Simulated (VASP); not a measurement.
# AlPd (Fm-3m) in VASP: further runs

The runs below take AlPd through single point, relaxation of cell and atoms, with PBE.

Everything below comes from runs of VASP 6.6.1. Logs are shortened: lines on timing, memory, paths and dates and some standing lists are left out, and cuts for length are marked.

## 1. The cell of the first run

The structure is cubic, space group Fm-3m (No. 225). The conventional cell has a = 5.130 Å, b = 5.130 Å, c = 5.130 Å, α = 90.00°, β = 90.00°, γ = 90.00°. Within 3.4 Å of Al (site symmetry m-3m) lie 6 Pd at 2.56 Å. Within 3.4 Å of Pd (site symmetry m-3m) lie 6 Al at 2.56 Å.

## 2. Single point, PBE, collinear spin, ferromagnetic start

INCAR reads:

```
ALGO = Normal
EDIFF = 1E-6
ENCUT = 500
GGA = PE
GGA_COMPAT = F
ISIF = 2
ISMEAR = 0
ISPIN = 2
LASPH = T
LCHARG = T
LELF = T
LMAXMIX = 4
LORBIT = 11
LREAL = F
LVHAR = T
LWAVE = F
MAGMOM = 0 1
NBANDS = 18
NELM = 200
PREC = Accurate
SIGMA = 0.1
```

KPOINTS reads:

```
k-points
0
Gamma
  6 6 6
```

POSCAR reads:

```
AlPd
1.0
    0.0000000000      2.5649482572      2.5649482572
    2.5649482572      0.0000000000      2.5649482572
    2.5649482572      2.5649482572      0.0000000000
Al Pd
1 1
Direct
    0.5000000000      0.5000000000      0.5000000000
    0.0000000000      0.0000000000      0.0000000000
```

Potentials or basis: VASP PAW PBE potentials, release 64 (Al, Pd).

Launch:

```
$ cat potpaw_PBE.64/Al/POTCAR potpaw_PBE.64/Pd/POTCAR > POTCAR
$ mpirun -np 1 vasp_std > vasp.out
```

OUTCAR:

```text
EDIFF = 1E-6
   ENCUT = 500
   GGA = PE
   ISIF = 2
   ISMEAR = 0
   ISPIN = 2
   LASPH = T
   LORBIT = 11
   LREAL = F
   NELM = 200
   PREC = Accurate

 ion  position               nearest neighbor table
   1  0.500  0.500  0.500-   2 2.56   2 2.56   2 2.56   2 2.56   2 2.56   2 2.56
   2  0.000  0.000  0.000-   1 2.56   1 2.56   1 2.56   1 2.56   1 2.56   1 2.56

  LATTYP: Found a face centered cubic cell.
 ALAT       =     5.1298965144

  Lattice vectors:

 A1 = (   0.0000000000,   2.5649482572,   2.5649482572)
 A2 = (   2.5649482572,   0.0000000000,   2.5649482572)
 A3 = (   2.5649482572,   2.5649482572,   0.0000000000)

Analysis of symmetry for initial positions (statically):
=====================================================================
 Subroutine PRICEL returns:
 Original cell was already a primitive cell.

 Routine SETGRP: Setting up the symmetry group for a
 face centered cubic supercell.

 Subroutine GETGRP returns: Found 48 space group operations
 (whereof 48 operations were pure point group operations)
 out of a pool of 48 trial point group operations.

The static configuration has the point symmetry O_h .

Analysis of symmetry for dynamics (positions and initial velocities):
=====================================================================
 Subroutine PRICEL returns:
 Original cell was already a primitive cell.

 Routine SETGRP: Setting up the symmetry group for a
 face centered cubic supercell.

 Subroutine GETGRP returns: Found 48 space group operations
 (whereof 48 operations were pure point group operations)
 out of a pool of 48 trial point group operations.

The dynamic configuration has the point symmetry O_h .

Analysis of structural, dynamic, and magnetic symmetry:
=====================================================================
 Subroutine PRICEL returns:
 Original cell was already a primitive cell.

 Routine SETGRP: Setting up the symmetry group for a
 face centered cubic supercell.

 Subroutine GETGRP returns: Found 48 space group operations
 (whereof 48 operations were pure point group operations)
 out of a pool of 48 trial point group operations.

The overall configuration has the point symmetry O_h .

 Subroutine INISYM returns: Found 48 space group operations
 (whereof 48 operations are pure point group operations),
 and found     1 'primitive' translations

----------------------------------------------------------------------------------------

                                     Primitive cell

  volume of cell :      33.7494

  direct lattice vectors                    reciprocal lattice vectors
     0.000000000  2.564948257  2.564948257    -0.194935706  0.194935706  0.194935706
     2.564948257  0.000000000  2.564948257     0.194935706 -0.194935706  0.194935706
     2.564948257  2.564948257  0.000000000     0.194935706  0.194935706 -0.194935706

  length of vectors
     3.627384612  3.627384612  3.627384612     0.337638547  0.337638547  0.337638547

  position of ions in fractional coordinates (direct lattice)
     0.500000000  0.500000000  0.500000000
     0.000000000  0.000000000  0.000000000

  ion indices of the primitive-cell ions
   primitive index   ion index
                 1           1
                 2           2

----------------------------------------------------------------------------------------

 KPOINTS: k-points

Automatic generation of k-mesh.
 Grid dimensions read from file:
 generate k-points for:    6    6    6

 Generating k-lattice:

  Cartesian coordinates                     Fractional coordinates (reciprocal lattice)
    -0.032489284  0.032489284  0.032489284     0.166666667  0.000000000  0.000000000
     0.032489284 -0.032489284  0.032489284     0.000000000  0.166666667  0.000000000
     0.032489284  0.032489284 -0.032489284     0.000000000  0.000000000  0.166666667

  Length of vectors
     0.056273091  0.056273091  0.056273091

  Shift w.r.t. Gamma in fractional coordinates (k-lattice)
     0.000000000  0.000000000  0.000000000

 Subroutine IBZKPT returns following result:
 ===========================================

 Found     16 irreducible k-points:

 Following reciprocal coordinates:
            Coordinates               Weight
  0.000000  0.000000  0.000000      1.000000
  0.166667  0.000000  0.000000      8.000000
  0.333333  0.000000  0.000000      8.000000
  0.500000  0.000000  0.000000      4.000000
  0.166667  0.166667  0.000000      6.000000
  0.333333  0.166667  0.000000     24.000000
[... 8 lines left out ...]
 -0.333333  0.333333  0.166667     24.000000
 -0.333333  0.500000  0.166667     12.000000
   k-points           NKPTS =     16   k-points in BZ     NKDIM =     16   number of bands    NBANDS=     18
   number of dos      NEDOS =    301   number of ions     NIONS =      2
   total plane-waves  NPLWV =  21952
   dimension x,y,z NGX =    28 NGY =   28 NGZ =   28
   dimension x,y,z NGXF=    56 NGYF=   56 NGZF=   56
   ions per type =               1   1
   NGX,Y,Z   is equivalent  to a cutoff of  12.83, 12.83, 12.83 a.u.
   NGXF,Y,Z  is equivalent  to a cutoff of  25.67, 25.67, 25.67 a.u.
 SYSTEM =  unknown system
   PREC   = accura    normal or accurate (medium, high low for compatibility)
   ISTART =      0    job   : 0-new  1-cont  2-samecut
   ICHARG =      2    charge: 1-file 2-atom 10-const
   ISPIN  =      2    spin polarized calculation?
   LNONCOLLINEAR =      F non collinear calculations
   LSORBIT =      F    spin-orbit coupling
   LASPH  =      T    aspherical Exc in radial PAW
   ENCUT  =  500.0 eV  36.75 Ry    6.06 a.u.   6.61  6.61  6.61*2*pi/ulx,y,z
   NELM   =    200;   NELMIN=  2; NELMDL= -5     # of ELM steps
   EDIFF  = 0.1E-05   stopping-criterion for ELM
   LREAL  =      F    real-space projection
   EDIFFG = 0.1E-04   stopping-criterion for IOM
   NSW    =      0    number of steps for IOM
   IBRION =     -1    ionic relax: 0-MD 1-quasi-New 2-CG
   NFREE  =      0    steps in history (QN), initial steepest desc. (CG)
   ISIF   =      2    stress and relaxation
   ISYM   =      2    0-nonsym 1-usesym 2-fastsym
   POTIM  = 0.5000    time-step for ionic-motion
   TEBEG  =    0.0;   TEEND  =   0.0 temperature during run
   PSTRESS=    0.0 pullay stress
   NELECT =      13.0000    total number of electrons
   NUPDOWN=      -1.0000    fix difference up-down
   EMIN   =  10.00;   EMAX   =-10.00  energy-range for DOS
   EFERMI =   0.00;   METHOD = LEGACY
   ISMEAR =     0;   SIGMA  =   0.10  broadening in eV -4-tet -1-fermi 0-gaus
   EFERMI_NEDOS =   21; number of points for ismear=-14 and -15
   IALGO  =     38    algorithm
   IMIX   =      4    mixing-type and parameters
     AMIX     =   0.40;   BMIX     =  1.00
     AMIX_MAG =   1.60;   BMIX_MAG =  1.00
  volume/ion in A,a.u.               =      16.87       113.88
  Fermi-wavevector in a.u.,A,eV,Ry     =   1.191152  2.250952 19.304546  1.418844
  Thomas-Fermi vector in A             =   2.327221
   LORBIT       =     11    0 simple, 1 ext, 2 COOP (PROOUT), +10 PAW based schemes
   GGA     = PE    functional components
   LHFCALC =     F    Hartree Fock is set to
   AEXX    =    0.0000 exact exchange contribution
   IVDW    =     0    specifies the selected vdW correction
   LEPSILON=     F    determine dielectric tensor
   LRPA    =     F    only Hartree local field effects (RPA)
 spin polarized calculation
 Gauss-broadening in eV      SIGMA  =   0.10
  energy-cutoff  :      500.00
  volume of cell :       33.75
 maximum number of plane-waves:       881
 NGX is ok and might be reduce to    28
   NGX = 13   NGY = 13   NGZ = 13

 number of electron      13.0000003 magnetization      -0.0017309

 number of electron      13.0000003 magnetization       0.0005620

 Free energy of the ion-electron system (eV)
  ---------------------------------------------------
  ext. energy  EPLUGINS =         0.00000000
  ---------------------------------------------------
  free energy    TOTEN  =        -9.79029378 eV

  energy without entropy =       -9.78486479  energy(sigma->0) =       -9.78757928

 E-fermi :   8.1810     XC(G=0): -11.1372

 val. band max:        8.0247193722   @ k =   0.5000   0.5000   0.0000
 cond. band min:       8.2432705155   @ k =   0.5000   0.3333   0.0000
 fundamental gap:      0.2185511433
 Fermi energy:         8.1810017299

 spin component 1

 k-point     1 :       0.0000    0.0000    0.0000
  band No.  band energies     occupation
      1      -1.0171      1.00000
      2       4.5810      1.00000
      3       4.5810      1.00000
      4       4.5810      1.00000
      5       4.6156      1.00000
      6       4.6156      1.00000
[... 10 lines left out ...]
     17      22.9704      0.00000
     18      23.7190      0.00000
[... 295 lines left out ...]
 k-point    16 :      -0.3333    0.5000    0.1667
  band No.  band energies     occupation
      1       2.1326      1.00000
      2       3.8788      1.00000
      3       4.3831      1.00000
      4       4.5351      1.00000
      5       5.7311      1.00000
      6       7.0508      1.00000
[... 10 lines left out ...]
     17      28.2814      0.00000
     18      30.1488      0.00000
 Fermi energy:         8.1810017299

 spin component 2

 k-point     1 :       0.0000    0.0000    0.0000
  band No.  band energies     occupation
      1      -1.0165      1.00000
      2       4.5811      1.00000
      3       4.5811      1.00000
      4       4.5811      1.00000
      5       4.6157      1.00000
      6       4.6157      1.00000
[... 10 lines left out ...]
     17      22.9707      0.00000
     18      23.7195      0.00000
[... 295 lines left out ...]
 k-point    16 :      -0.3333    0.5000    0.1667
  band No.  band energies     occupation
      1       2.1330      1.00000
      2       3.8790      1.00000
      3       4.3834      1.00000
      4       4.5352      1.00000
      5       5.7311      1.00000
      6       7.0512      1.00000
[... 10 lines left out ...]
     17      28.2819      0.00000
     18      30.1493      0.00000

------------------------ aborting loop because EDIFF is reached ----------------------------------------

  FORCE on cell =-STRESS in cart. coord.  units (eV):
  Direction    XX          YY          ZZ          XY          YZ          ZX
  --------------------------------------------------------------------------------------
  -------------------------------------------------------------------------------------
  Total        0.0287917      0.0287917      0.0287917      0.0000000     -0.0000000      0.0000000
  in kB        1.3668203      1.3668203      1.3668203      0.0000000     -0.0000000      0.0000000
  external PRESSURE =       1.3668203 kB  Pullay stress =       0.0000000 kB

 VOLUME and BASIS-vectors are now :
 -----------------------------------------------------------------------------
  energy-cutoff  :      500.00
  volume of cell :       33.75
      direct lattice vectors                 reciprocal lattice vectors
     0.000000000  2.564948257  2.564948257    -0.194935706  0.194935706  0.194935706
     2.564948257  0.000000000  2.564948257     0.194935706 -0.194935706  0.194935706
     2.564948257  2.564948257  0.000000000     0.194935706  0.194935706 -0.194935706

 POSITION                                       TOTAL-FORCE (eV/Angst)
 -----------------------------------------------------------------------------------
      2.56495      2.56495      2.56495         0.000000      0.000000     -0.000000
      0.00000      0.00000      0.00000         0.000000     -0.000000      0.000000
 -----------------------------------------------------------------------------------
    total drift:                               -0.000000     -0.000000      0.000000

  FREE ENERGIE OF THE ION-ELECTRON SYSTEM (eV)
  ---------------------------------------------------
  free  energy   TOTEN  =        -9.7902937775 eV

  energy  without entropy=       -9.7848647918  energy(sigma->0) =       -9.78757928

 total charge

# of ion       s       p       d       tot
------------------------------------------
    1        0.433   0.326   0.000   0.759
    2        0.569   0.392   8.658   9.619
--------------------------------------------------
tot          1.001   0.719   8.658  10.377

 magnetization (x)

# of ion       s       p       d       tot
------------------------------------------
    1        0.000   0.000   0.000   0.000
    2        0.000   0.000  -0.000   0.000
--------------------------------------------------
tot          0.000   0.000  -0.000   0.000
```

It took 37 s on 1 thread of Intel Xeon 8259CL, shared host; peak memory 0.18 GiB.

Results:

| Quantity | Value |
| --- | --- |
| Free energy | -9.7903 eV |
| Pressure | 0.1 GPa |
| Net moment | 0.00 μB per cell |
| Valence electrons inside the program's atomic spheres | Al 0.76; Pd 9.62 |

Levels at points of the mesh, in eV from the Fermi level:
Spin up:
```
           k point  band 4  band 5  band 6  band 7  band 8  band 9
(0.00, 0.00, 0.00)   -3.60   -3.57   -3.57    5.48    5.48    5.48
(0.50, 0.00, 0.00)   -4.20   -2.70   -2.70   -1.23    6.68    6.68
(0.50, 0.50, 0.00)   -2.99   -2.45   -2.45   -0.16    1.48    1.48
```
Spin down:
```csv
k point,band 4,band 5,band 6,band 7,band 8,band 9
"(0.00, 0.00, 0.00)",-3.60,-3.57,-3.57,5.48,5.48,5.48
"(0.50, 0.00, 0.00)",-4.20,-2.70,-2.70,-1.23,6.68,6.68
"(0.50, 0.50, 0.00)",-2.99,-2.45,-2.45,-0.16,1.48,1.48
```

## 3. Single point, PBE

INCAR reads:

```
SYSTEM = AlPd
  ALGO = Normal
  EDIFF = 1E-6
  ENCUT = 500
  GGA = PE
  GGA_COMPAT = .False.
  ISIF = 2
  ISMEAR = 0
  LASPH = .True.
  LCHARG = .False.
  LREAL = .False.
  LWAVE = .False.
  NBANDS = 14
  NELM = 120
  PREC = Accurate
  SIGMA = 0.1
```

KPOINTS reads:

```
k-points
0
Gamma
  18 18 18
  0 0 0
```

POSCAR is that of step 2.

Potentials or basis: VASP PAW PBE potentials, release 64 (Al, Pd).

Launch:

```
$ cat potpaw_PBE.64/Al/POTCAR potpaw_PBE.64/Pd/POTCAR > POTCAR
$ mpirun -np 1 vasp_std > vasp.out
```

Wall time 1.8 min (1 thread of Intel Xeon 8259CL, shared host); peak memory 0.23 GiB.

The run converged. Its results:

```
Free energy : -9.8068 eV
Pressure    : 0.0 GPa
```

Levels at points of the mesh, in eV from the Fermi level:
| k point | band 3 | band 4 | band 5 | band 6 | band 7 | band 8 | band 9 | band 10 |
| --- | --- | --- | --- | --- | --- | --- | --- | --- |
| (0.00, 0.00, 0.00) | -3.65 | -3.65 | -3.61 | -3.61 | 5.46 | 5.46 | 5.46 | 9.92 |
| (0.50, 0.00, 0.00) | -4.25 | -4.25 | -2.75 | -2.75 | -1.27 | 6.65 | 6.65 | 6.78 |
| (0.50, 0.50, 0.00) | -3.20 | -3.01 | -2.50 | -2.50 | -0.20 | 1.46 | 1.46 | 5.44 |

## 4. Relaxation of cell and atoms, PBE

INCAR reads:

```
PREC     = Accurate       # precision mode
ENCUT    = 500            # plane-wave cutoff, eV
EDIFF    = 1E-7           # SCF threshold, eV
ISMEAR   = 0              # smearing method
SIGMA    = 0.1            # smearing width, eV
LREAL    = False          # projectors in reciprocal space
LASPH    = True           # aspherical terms in the spheres
NELM     = 120            # most SCF steps
ALGO     = Normal         # electronic algorithm
ISIF     = 3              # what is computed and relaxed
LWAVE    = False          # write WAVECAR
LCHARG   = False          # write CHGCAR
GGA      = PE             # functional
IBRION   = 2              # ionic algorithm
NSW      = 100            # ionic steps
EDIFFG   = -0.01          # ionic threshold
GGA_COMPAT= False        
NELMIN   = 4
```

KPOINTS reads:

```
regular mesh
0
Gamma
  18 18 18
```

POSCAR is that of step 3.

Launch:

```
$ cat potpaw_PBE.64/Al/POTCAR potpaw_PBE.64/Pd/POTCAR > POTCAR
$ mpirun -np 1 vasp_std > vasp.out
```

Run time: 89 s. Hardware: 1 thread of Intel Xeon 8259CL, shared host; peak memory 0.22 GiB.

It converged, with:

| Property | Result |
| --- | --- |
| Free energy | -9.8068 eV |
| Pressure after relaxing | 0.0 GPa |

Final structure:
```xyz
2
Lattice="0.0000 2.5649 2.5649 2.5649 0.0000 2.5649 2.5649 2.5649 0.0000" Properties=species:S:1:pos:R:3 pbc="T T T"
Al    2.5649    2.5649    2.5649
Pd    0.0000    0.0000    0.0000
```

Levels at points of the mesh, in eV from the Fermi level:
| k point | band 3 | band 4 | band 5 | band 6 | band 7 | band 8 | band 9 | band 10 |
| --- | --- | --- | --- | --- | --- | --- | --- | --- |
| (0.00, 0.00, 0.00) | -3.65 | -3.65 | -3.61 | -3.61 | 5.46 | 5.46 | 5.46 | 9.92 |
| (0.50, 0.00, 0.00) | -4.25 | -4.25 | -2.75 | -2.75 | -1.27 | 6.65 | 6.65 | 6.78 |
| (0.50, 0.50, 0.00) | -3.20 | -3.01 | -2.50 | -2.50 | -0.20 | 1.46 | 1.46 | 5.44 |

Caveat: the relaxation stopped at its first step, so nothing moved.

## 5. The runs side by side

```tsv
task	spin	cell	k mesh	gap on the mesh (eV)	pressure (GPa)
single point	collinear, ferromagnetic start	as given	6 × 6 × 6	none	0.1
single point	off	as given	18 × 18 × 18	none	0.0
relaxation of cell and atoms	off	relaxed	18 × 18 × 18	none	0.0
```

Alike in all rows: level PBE; potentials or basis VASP PAW PBE potentials, release 64 (Al, Pd); cutoff (eV) 500; smearing gaussian 0.1 eV.

Caveats: the relaxation stopped at its first step, so nothing moved (some runs).

Total energies depend on the potentials used, so only differences within one code and one set of settings carry meaning.
